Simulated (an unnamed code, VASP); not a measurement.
**PtSe2 in two plane-wave programs**

Aim: how closely do two programs agree when they are given the same cell, functional and k mesh? The cell is taken from a series of runs on this material, whose earlier steps may have relaxed, scaled, displaced or heated it; both programs get it as it stands.

Main program and level: unnamed code; plane waves, with VASP 6.6.1 beside it; PBE.

## Step 1: The structure

The cell holds 3 atoms: 1 Pt and 2 Se. Its edges and angles: a = 3.636 Å, b = 3.718 Å, c = 30.460 Å, α = 90.0°, β = 90.0°, γ = 119.3°. Vacuum lies along c.

## Step 2: VASP: zone-centre phonons, PBE

Second derivatives magnify differences that forces hide, and they need a tight electronic threshold.

Lines of VASP's logs that name or quote its potential files are left out.

Input file INCAR:

```
SYSTEM = PtSe2
PREC = Accurate
ENCUT = 500
EDIFF = 1E-08
NELM = 120
ISMEAR = 1
SIGMA = 0.2
LREAL = .FALSE.
ALGO = Normal
GGA = PE
NBANDS = 17
LASPH = .TRUE.
LORBIT = 11
LWAVE = .FALSE.
LCHARG = .FALSE.
ISIF = 2
IBRION = 8
GGA_COMPAT = .FALSE.
NELMDL = -8
KPAR = 2
```

Input file POSCAR:

```
PtSe2
1.0
    3.6356522759      0.0000000000      0.0000000000
   -1.8178261380      3.2430242472      0.0000000000
    0.0000000000      0.0000000000     30.4600000000
Pt Se
1 2
Direct
    0.3392100969      0.6784201938      0.3282994091
    0.6637282848      0.3274565697      0.3755694621
    0.6637282848      0.3274565697      0.2810293562
```

Input file KPOINTS:

```
Automatic mesh
0
Gamma
15 15 1
0 0 0
```

The projector-augmented-wave data sets are Pt and Se (PBE family, release 64).

Started as:

```sh
$ mpirun -np 2 vasp_std
```

Numbers of over 12 decimals in the logs are rounded to 6 here.

What it wrote:

```text
[banner, memory and clock lines left out]
running    2 mpi-ranks, on    1 nodes
 distrk:  each k-point on    1 cores,    2 groups
 distr:  one band on    1 cores,    1 groups

 POSCAR found type information on POSCAR PtSe
 POSCAR found :  2 types and       3 ions
 LDA part: xc-table for (Slater+PW92), standard interpolation
 POSCAR, INCAR and KPOINTS ok, starting setup
 FFT: planning ... GRIDC
 FFT: planning ... GRID_SOFT
 FFT: planning ... GRID
 WAVECAR not read
 entering main loop
       N       E                     dE             d eps       ncg     rms          rms(c)
DAV:   1     0.171474868495E+03    0.17147E+03   -0.66434E+03  2176   0.876E+02
DAV:   2     0.631074957591E+01   -0.16516E+03   -0.15714E+03  3681   0.155E+02
DAV:   3    -0.131320431928E+02   -0.19443E+02   -0.19223E+02  2769   0.673E+01
DAV:   4    -0.134690302631E+02   -0.33699E+00   -0.33487E+00  2858   0.105E+01
DAV:   5    -0.134747572884E+02   -0.57270E-02   -0.57255E-02  3146   0.131E+00
DAV:   6    -0.134748808649E+02   -0.12358E-03   -0.12358E-03  2995   0.170E-01
DAV:   7    -0.134748850432E+02   -0.41783E-05   -0.41777E-05  3377   0.253E-02
DAV:   8    -0.134748851270E+02   -0.83803E-07   -0.84023E-07  3042   0.286E-03    0.122E+01
DAV:   9    -0.131597699106E+02    0.31512E+00   -0.47662E+00  2928   0.159E+01    0.822E+00
DAV:  10    -0.130399158842E+02    0.11985E+00   -0.19313E+00  2668   0.127E+01    0.351E+00
DAV:  11    -0.129238031050E+02    0.11611E+00   -0.36299E-01  2671   0.492E+00    0.389E-01
DAV:  12    -0.129233952713E+02    0.40783E-03   -0.24790E-02  2801   0.107E+00    0.203E-01
DAV:  13    -0.129233158413E+02    0.79430E-04   -0.10084E-03  2911   0.217E-01    0.101E-01
DAV:  14    -0.129232827586E+02    0.33083E-04   -0.91711E-05  2880   0.609E-02    0.358E-02
[...]
DAV:  23    -0.129233876445E+02   -0.15253E-05   -0.29029E-08  2234   0.561E-04    0.227E-04
DAV:  24    -0.129233882273E+02   -0.58286E-06   -0.12649E-08  2236   0.307E-04    0.170E-04
DAV:  25    -0.129233885025E+02   -0.27516E-06   -0.27704E-09  2286   0.151E-04    0.445E-05
DAV:  26    -0.129233886869E+02   -0.18442E-06   -0.63192E-10  2276   0.102E-04    0.295E-05
DAV:  27    -0.129233887998E+02   -0.11292E-06   -0.92037E-11  2241   0.772E-05    0.193E-05
DAV:  28    -0.129233888325E+02   -0.32657E-07    0.73643E-10  2253   0.446E-05    0.231E-05
DAV:  29    -0.129233888462E+02   -0.13723E-07    0.81346E-10  1816   0.217E-05    0.853E-06
DAV:  30    -0.129233888493E+02   -0.30768E-08    0.85608E-10  2097   0.199E-05
   1 F= -.12923389E+02 E0= -.12922672E+02  d E =-.215174E-02
 Linear response reoptimize wavefunctions to high precision
DAV:   1    -0.129233888508E+02   -0.14522E-08    0.86608E-10  1992   0.722E-06
DAV:   2    -0.129233888507E+02    0.40927E-10    0.87261E-10  2156   0.155E-06
 Linear response DOF=           6
 Linear response progress:
  Degree of freedom:   1/  6
       N       E                     dE             d eps       ncg     rms          rms(c)
RMM:   1    -0.257690508706E+00   -0.25769E+00   -0.27771E-01  7009   0.326E+00
RMM:   2    -0.252634331607E+00    0.50562E-02   -0.69815E-03  5963   0.482E-01    0.180E-01
RMM:   3    -0.252642222013E+00   -0.78904E-05   -0.36257E-04  5840   0.113E-01    0.109E-01
RMM:   4    -0.253225823238E+00   -0.58360E-03   -0.54304E-04  6176   0.128E-01    0.225E-02
RMM:   5    -0.253188237429E+00    0.37586E-04   -0.33565E-05  6132   0.357E-02    0.847E-03
RMM:   6    -0.253184243387E+00    0.39940E-05   -0.38679E-06  6415   0.112E-02    0.176E-03
RMM:   7    -0.253174795630E+00    0.94478E-05   -0.58017E-07  6586   0.436E-03    0.943E-04
RMM:   8    -0.253166226946E+00    0.85687E-05   -0.49729E-08  6749   0.146E-03    0.559E-04
RMM:   9    -0.253162108126E+00    0.41188E-05   -0.27455E-08  6580   0.908E-04    0.108E-04
RMM:  10    -0.253160874757E+00    0.12334E-05   -0.29660E-07  6809   0.267E-04    0.281E-05
RMM:  11    -0.253161137526E+00   -0.26277E-06   -0.18115E-08  7121   0.951E-05    0.261E-05
RMM:  12    -0.253161499625E+00   -0.36210E-06   -0.34881E-08  6656   0.470E-05    0.468E-06
RMM:  13    -0.253161584041E+00   -0.84416E-07   -0.66094E-09  6999   0.232E-05    0.272E-06
RMM:  14    -0.253161546051E+00    0.37991E-07   -0.28415E-09  6692   0.128E-05    0.802E-07
RMM:  15    -0.253161547634E+00   -0.15835E-08   -0.19591E-09  5889   0.107E-05    0.264E-07
 first order change of Fermi-energy  -0.24568E-02
 force on displaced ion       1 direction 1 :  -3.288  -0.066   0.000
 Linear response progress:
  Degree of freedom:   2/  6
       N       E                     dE             d eps       ncg     rms          rms(c)
RMM:   1    -0.257769063098E+00   -0.25777E+00   -0.27582E-01  3981   0.326E+00
RMM:   2    -0.252580836405E+00    0.51882E-02   -0.72352E-03  3379   0.487E-01    0.184E-01
RMM:   3    -0.252662790989E+00   -0.81955E-04   -0.31288E-04  3326   0.106E-01    0.113E-01
RMM:   4    -0.253291290063E+00   -0.62850E-03   -0.45178E-04  3673   0.120E-01    0.226E-02
RMM:   5    -0.253274271383E+00    0.17019E-04   -0.25527E-05  3641   0.304E-02    0.122E-02
RMM:   6    -0.253247324207E+00    0.26947E-04   -0.11054E-05  3743   0.185E-02    0.425E-03
RMM:   7    -0.253245228296E+00    0.20959E-05   -0.75564E-07  3765   0.492E-03    0.982E-04
RMM:   8    -0.253231850472E+00    0.13378E-04   -0.14087E-07  3814   0.193E-03    0.382E-04
[...]
RMM:   3    -0.284845824618E+00   -0.24496E-03   -0.18165E-03  3882   0.175E-01    0.159E-01
RMM:   4    -0.284350834456E+00    0.49499E-03   -0.80098E-04  3823   0.110E-01    0.109E-01
RMM:   5    -0.284731516105E+00   -0.38068E-03   -0.18860E-04  3753   0.770E-02    0.818E-03
RMM:   6    -0.284736272366E+00   -0.47563E-05   -0.58290E-06  3813   0.136E-02    0.430E-03
RMM:   7    -0.284731301868E+00    0.49705E-05   -0.19620E-06  3756   0.702E-03    0.110E-03
RMM:   8    -0.284726687500E+00    0.46144E-05   -0.11131E-07  3803   0.215E-03    0.626E-04
RMM:   9    -0.284723761324E+00    0.29262E-05   -0.31214E-08  3872   0.992E-04    0.168E-04
RMM:  10    -0.284724794625E+00   -0.10333E-05   -0.17678E-08  3927   0.268E-04    0.123E-04
RMM:  11    -0.284725661780E+00   -0.86715E-06   -0.95389E-08  3853   0.356E-04    0.637E-05
RMM:  12    -0.284725688792E+00   -0.27013E-07   -0.20924E-07  4023   0.182E-04    0.443E-05
RMM:  13    -0.284725135026E+00    0.55377E-06    0.19306E-07  3968   0.136E-04    0.176E-05
RMM:  14    -0.284725126723E+00    0.83032E-08    0.13813E-07  4092   0.989E-05    0.123E-05
RMM:  15    -0.284725158449E+00   -0.31726E-07    0.62589E-08  4057   0.486E-05    0.455E-06
RMM:  16    -0.284725184698E+00   -0.26249E-07    0.77738E-08  4043   0.325E-05    0.315E-06
RMM:  17    -0.284725213023E+00   -0.28325E-07    0.24090E-08  3888   0.251E-05    0.205E-06
RMM:  18    -0.284725197415E+00    0.15607E-07    0.10582E-08  3816   0.188E-05    0.103E-06
RMM:  19    -0.284725178954E+00    0.18462E-07    0.14750E-08  3630   0.124E-05    0.105E-06
RMM:  20    -0.284725192551E+00   -0.13597E-07    0.12461E-09  3563   0.118E-05    0.224E-07
RMM:  21    -0.284725193641E+00   -0.10899E-08    0.39305E-09  3234   0.101E-05    0.187E-07
 first order change of Fermi-energy   0.16920E-03
 force on displaced ion       1 direction 3 :  -0.000   0.000  -4.804
 Linear response progress:
  Degree of freedom:   4/  6
       N       E                     dE             d eps       ncg     rms          rms(c)
RMM:   1    -0.746422491309E-01   -0.74642E-01    0.49815E-02  9299   0.148E+00
RMM:   2    -0.736633970534E-01    0.97885E-03   -0.22760E-03  5942   0.240E-01    0.899E-02
RMM:   3    -0.735985384625E-01    0.64859E-04   -0.98726E-05  6276   0.524E-02    0.517E-02
RMM:   4    -0.735892701192E-01    0.92683E-05   -0.30368E-05  6633   0.329E-02    0.756E-03
RMM:   5    -0.736002545674E-01   -0.10984E-04   -0.10226E-06  6907   0.760E-03    0.379E-03
RMM:   6    -0.736017831665E-01   -0.15286E-05   -0.13177E-06  6844   0.329E-03    0.125E-03
RMM:   7    -0.736021174511E-01   -0.33428E-06   -0.35058E-08  6871   0.144E-03    0.404E-04
RMM:   8    -0.736015782323E-01    0.53922E-06    0.12451E-07  6969   0.510E-04    0.153E-04
RMM:   9    -0.736014993291E-01    0.78903E-07   -0.10758E-07  6957   0.207E-04    0.597E-05
RMM:  10    -0.736015269196E-01   -0.27591E-07   -0.14653E-08  6927   0.769E-05    0.234E-05
RMM:  11    -0.736015736246E-01   -0.46705E-07    0.87011E-10  6884   0.474E-05    0.501E-06
RMM:  12    -0.736015768500E-01   -0.32254E-08    0.40650E-09  7116   0.177E-05    0.232E-06
 first order change of Fermi-energy   0.99143E-03
 force on displaced ion       2 direction 1 :  -2.260  -0.012   0.007
 Linear response progress:
  Degree of freedom:   5/  6
       N       E                     dE             d eps       ncg     rms          rms(c)
RMM:   1    -0.754438440394E-01   -0.75444E-01    0.54608E-02  5234   0.149E+00
RMM:   2    -0.744541678497E-01    0.98968E-03   -0.24071E-03  3369   0.247E-01    0.100E-01
RMM:   3    -0.743973439171E-01    0.56824E-04   -0.12017E-04  3768   0.586E-02    0.575E-02
RMM:   4    -0.744334539586E-01   -0.36110E-04   -0.67178E-05  3887   0.407E-02    0.259E-02
RMM:   5    -0.744161254532E-01    0.17329E-04   -0.26044E-05  3870   0.201E-02    0.656E-03
RMM:   6    -0.744240995021E-01   -0.79740E-05   -0.11161E-06  3841   0.640E-03    0.180E-03
RMM:   7    -0.744240161738E-01    0.83328E-07   -0.29674E-07  3928   0.239E-03    0.793E-04
RMM:   8    -0.744235318571E-01    0.48432E-06   -0.58647E-08  3865   0.888E-04    0.363E-04
RMM:   9    -0.744229863610E-01    0.54550E-06   -0.10463E-08  3897   0.478E-04    0.789E-05
RMM:  10    -0.744230145900E-01   -0.28229E-07    0.60673E-10  3966   0.120E-04    0.408E-05
RMM:  11    -0.744230541118E-01   -0.39522E-07   -0.25143E-10  3913   0.959E-05    0.204E-05
RMM:  12    -0.744230836895E-01   -0.29578E-07   -0.24251E-08  3887   0.657E-05    0.110E-05
RMM:  13    -0.744230871364E-01   -0.34469E-08   -0.13951E-08  3994   0.578E-05    0.662E-06
 first order change of Fermi-energy   0.35392E-01
 force on displaced ion       2 direction 2 :   0.000  -2.564  -0.310
 Linear response progress:
  Degree of freedom:   6/  6
       N       E                     dE             d eps       ncg     rms          rms(c)
RMM:   1    -0.115153159220E+00   -0.11515E+00    0.51126E-02  4852   0.144E+00
RMM:   2    -0.114390272950E+00    0.76289E-03   -0.20719E-03  3545   0.247E-01    0.217E-01
RMM:   3    -0.114213014517E+00    0.17726E-03   -0.49571E-04  3861   0.102E-01    0.122E-01
RMM:   4    -0.114199954389E+00    0.13060E-04   -0.66554E-04  3987   0.991E-02    0.101E-01
RMM:   5    -0.113958024052E+00    0.24193E-03   -0.14200E-04  3871   0.495E-02    0.133E-02
RMM:   6    -0.113961919151E+00   -0.38951E-05   -0.71292E-06  3868   0.138E-02    0.591E-03
RMM:   7    -0.113968120535E+00   -0.62014E-05   -0.19354E-06  3807   0.779E-03    0.172E-03
RMM:   8    -0.113966747948E+00    0.13726E-05   -0.73041E-08  3855   0.144E-03    0.605E-04
RMM:   9    -0.113965439831E+00    0.13081E-05   -0.16069E-08  3912   0.713E-04    0.132E-04
RMM:  10    -0.113965710814E+00   -0.27098E-06    0.74222E-09  3950   0.208E-04    0.659E-05
RMM:  11    -0.113966129197E+00   -0.41838E-06   -0.15045E-08  3967   0.198E-04    0.351E-05
RMM:  12    -0.113966305779E+00   -0.17658E-06   -0.19769E-08  4010   0.128E-04    0.231E-05
RMM:  13    -0.113966545919E+00   -0.24014E-06   -0.10347E-08  4092   0.111E-04    0.137E-05
RMM:  14    -0.113966646958E+00   -0.10104E-06   -0.12158E-09  4096   0.676E-05    0.722E-06
RMM:  15    -0.113966684795E+00   -0.37838E-07   -0.12164E-07  4078   0.326E-05    0.486E-06
RMM:  16    -0.113966703311E+00   -0.18516E-07   -0.30779E-08  4012   0.258E-05    0.308E-06
RMM:  17    -0.113966707381E+00   -0.40701E-08   -0.46525E-08  3752   0.170E-05    0.118E-06
 first order change of Fermi-energy  -0.10160E+01
 force on displaced ion       2 direction 3 :   0.000  -0.351  -6.484
 Linear response finished
```

Hardware: 2 MPI ranks of AMD EPYC 9R45 (Zen 5), shared host.

From OUTCAR (step 2):

```text
ion  position               nearest neighbor table
   1  0.339  0.678  0.328-   3 2.55   2 2.55   3 2.58   3 2.58   2 2.58   2 2.58
   2  0.664  0.327  0.376-   1 2.55   1 2.58   1 2.58
   3  0.664  0.327  0.281-   1 2.55   1 2.58   1 2.58

  LATTYP: Found a base centered orthorhombic cell.
 ALAT       =     3.6356522759
 B/A-ratio  =     1.7840123318
 C/A-ratio  =     8.3781389661

 Subroutine GETGRP returns: Found  4 space group operations
 (whereof  2 operations were pure point group operations)

The static configuration has the point symmetry C_1h.
 The point group associated with its full space group is C_2v.

 Found     64 irreducible k-points:

   k-points           NKPTS =     64   k-points in BZ     NKDIM =     64   number of bands    NBANDS=     17

   dimension x,y,z NGX =    28 NGY =   28 NGZ =  224
   dimension x,y,z NGXF=    56 NGYF=   56 NGZF=  448

   ENCUT  =  500.0 eV  36.75 Ry    6.06 a.u.   6.63  6.78 55.54*2*pi/ulx,y,z

   NELECT =      22.0000    total number of electrons

 k-points in reciprocal lattice and weights: Automatic mesh
   0.00000000  0.00000000  0.00000000       0.004
   0.06666667  0.00000000  0.00000000       0.018
   0.13333333  0.00000000  0.00000000       0.018
   0.20000000  0.00000000  0.00000000       0.018
   0.26666667  0.00000000  0.00000000       0.018
   0.33333333  0.00000000  0.00000000       0.018
   0.40000000  0.00000000  0.00000000       0.018
   0.46666667  0.00000000  0.00000000       0.018
   0.00000000  0.06666667  0.00000000       0.009
[...]
0.00000000  0.46666667  0.00000000       0.009
   0.06666667  0.46666667  0.00000000       0.009

 average (electrostatic) potential at core
       1 -77.3232       2 -62.1468       3 -62.1468

  Total       -0.4098136     -0.6841297     -0.0142196      0.0000000      0.0000000      0.0000000
  in kB       -1.8282456     -3.0520144     -0.0634359      0.0000000      0.0000000      0.0000000
  external PRESSURE =      -1.6478987 kB  Pullay stress =       0.0000000 kB

  energy-cutoff  :      500.00
  volume of cell :      359.14
      direct lattice vectors                 reciprocal lattice vectors
     3.635652276  0.000000000  0.000000000     0.275053807  0.154177077  0.000000000
    -1.817826138  3.243024247  0.000000000     0.000000000  0.308354155  0.000000000
     0.000000000  0.000000000 30.460000000     0.000000000  0.000000000  0.032829941

 POSITION                                       TOTAL-FORCE (eV/Angst)
 -----------------------------------------------------------------------------------
     -0.00000      2.20013     10.00000         0.000000     -0.002947      0.000000
      1.81783      1.06195     11.43985        -0.000000      0.001473     -0.000560
      1.81783      1.06195      8.56015        -0.000000      0.001473      0.000560
 -----------------------------------------------------------------------------------
    total drift:                                0.000000      0.000058     -0.000016

 Eigenvectors and eigenvalues of the dynamical matrix
 ----------------------------------------------------

   1 f  =    5.716796 THz    35.919689 2PiTHz  190.691791 cm-1    23.642758 meV
             X         Y         Z           dx          dy          dz
     -0.000000  2.200133 10.000000     0.000000   -0.001526    0.000000
      1.817826  1.061950 11.439846    -0.000000    0.001457   -0.707104
      1.817826  1.061950  8.560154    -0.000000    0.001457    0.707104

   2 f  =    3.874334 THz    24.343161 2PiTHz  129.233883 cm-1    16.022952 meV
             X         Y         Z           dx          dy          dz
     -0.000000  2.200133 10.000000     0.000000   -0.000000    0.586882
      1.817826  1.061950 11.439846     0.000000   -0.338539   -0.461710
      1.817826  1.061950  8.560154    -0.000000    0.338539   -0.461710

   3 f  =    3.305218 THz    20.767299 2PiTHz  110.250214 cm-1    13.669278 meV
             X         Y         Z           dx          dy          dz
     -0.000000  2.200133 10.000000     0.000000   -0.669243   -0.000000
      1.817826  1.061950 11.439846    -0.000000    0.525408    0.001804
      1.817826  1.061950  8.560154    -0.000000    0.525408   -0.001804

   4 f  =    3.029712 THz    19.036244 2PiTHz  101.060325 cm-1    12.529878 meV
             X         Y         Z           dx          dy          dz
     -0.000000  2.200133 10.000000    -0.669939   -0.000000   -0.000000
      1.817826  1.061950 11.439846     0.524968    0.000000    0.000000
      1.817826  1.061950  8.560154     0.524968    0.000000   -0.000000

   5 f  =    2.988910 THz    18.779875 2PiTHz   99.699304 cm-1    12.361133 meV
             X         Y         Z           dx          dy          dz
     -0.000000  2.200133 10.000000     0.000000   -0.000000    0.000000
      1.817826  1.061950 11.439846    -0.707107    0.000000   -0.000000
      1.817826  1.061950  8.560154     0.707107   -0.000000   -0.000000

   6 f  =    2.881909 THz    18.107568 2PiTHz   96.130135 cm-1    11.918612 meV
             X         Y         Z           dx          dy          dz
     -0.000000  2.200133 10.000000     0.000000    0.000000   -0.319590
      1.817826  1.061950 11.439846    -0.000000   -0.620799    0.252072
      1.817826  1.061950  8.560154     0.000000    0.620799    0.252072

   7 f/i=    0.002227 THz     0.013993 2PiTHz    0.074289 cm-1     0.009211 meV
             X         Y         Z           dx          dy          dz
     -0.000000  2.200133 10.000000    -0.000000    0.743042    0.000000
      1.817826  1.061950 11.439846    -0.000000    0.473227    0.000173
      1.817826  1.061950  8.560154    -0.000000    0.473227   -0.000173

   8 f/i=    0.003011 THz     0.018920 2PiTHz    0.100442 cm-1     0.012453 meV
             X         Y         Z           dx          dy          dz
     -0.000000  2.200133 10.000000    -0.000000   -0.000000    0.743930
      1.817826  1.061950 11.439846    -0.000000    0.000379    0.472529
      1.817826  1.061950  8.560154    -0.000000   -0.000379    0.472529

   9 f/i=    0.004424 THz     0.027798 2PiTHz    0.147577 cm-1     0.018297 meV
             X         Y         Z           dx          dy          dz
     -0.000000  2.200133 10.000000     0.742416    0.000000    0.000000
      1.817826  1.061950 11.439846     0.473718    0.000000    0.000000
      1.817826  1.061950  8.560154     0.473718    0.000000    0.000000

 ELASTIC MODULI CONTR FROM IONIC RELAXATION (kBar)
 Direction    XX          YY          ZZ          XY          YZ          ZX
 --------------------------------------------------------------------------------
 XX        -146.3204    -62.0125   -140.7046      0.0000      0.0000     -0.0000
 YY         -62.0125   -193.2386   -160.0051      0.0000      0.0000     -0.0000
 ZZ        -140.7046   -160.0051   -195.6472      0.0000      0.0000     -0.0000
 XY           0.0000      0.0000      0.0000    -36.3678      0.0000      0.0000
 YZ           0.0000      0.0000      0.0000      0.0000    -56.7219      0.0000
 ZX          -0.0000     -0.0000     -0.0000     -0.0000      0.0000    -51.1220
 --------------------------------------------------------------------------------
```

(Continued in part 2 of 2.)

[Lines on the potential files, build, host, timing and source positions are cut from VASP's logs without a mark.]

[Logs are printed without paths, hosts, clocks, repeated set-up lines and the standing remarks that a program may print on its own settings, such as how far it seeks lower states.]

[Hosts, paths, dates, database ids (printed as entryN), source tags and the programs' standing remarks are cut or masked in the printed files.]

[VASP runs that did not converge can be left out without a line of their own.]
